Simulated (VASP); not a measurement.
# TePdO: single point with PBE

The system is TePdO, a slab with vacuum.

```
Pd O Te
1.0
     3.58300    0.00000    0.00000
    -1.79150    3.10297    0.00000
     0.00000    0.00000   29.60273
Pd O Te
1 1 1
Direct
  0.00000 0.00000 0.31095
  0.33333 0.66667 0.33939
  0.66667 0.33333 0.26174
```

The cell was built by a generator and needn't be a form met in nature.

```json
{"Program": "VASP 6.6.1", "Task": "single point", "Functional": "PBE", "Potentials or basis": "VASP PAW PBE potentials, release 64 (Pd, O, Te)", "Cutoff": "520 eV", "k mesh": "6 × 6 × 1", "Occupations": "fermi-dirac, width 0.02 eV", "Spin": "no spin polarisation", "Dipole correction": "yes", "Further INCAR settings": "ALGO = Normal; EDIFF = 1e-06; NBANDS = 18"}
```

| Quantity | Value |
| --- | --- |
| Largest force | 0.419 eV/Å |
| Band gap on the k mesh | none (metal or under the smearing width) |

Forces in eV/Å, atoms in the order of the input:
```
Pd   0.000  0.000  0.403
O    0.000  0.000  0.016
Te   0.000  0.000 -0.419
```

Levels at points of the mesh, in eV from the Fermi level:
```
           k point  band 7  band 8  band 9  band 10  band 11  band 12  band 13  band 14  band 15  band 16
(0.00, 0.00, 0.00)   -2.97   -2.04   -0.37    -0.22    -0.22     2.78     2.78     3.65     4.60     5.20
(0.50, 0.00, 0.00)   -2.79   -2.73   -2.04    -1.72    -0.71     1.31     2.03     4.70     5.87     7.41
```

It took 92 s on 1 thread of Intel(R) Xeon(R) Platinum 8259CL CPU @ 2.50GHz (Skylake/Cascade Lake), with other jobs on the host, peak memory 0.43 GiB.

Spin-orbit coupling is left out, which matters for the levels of Te.
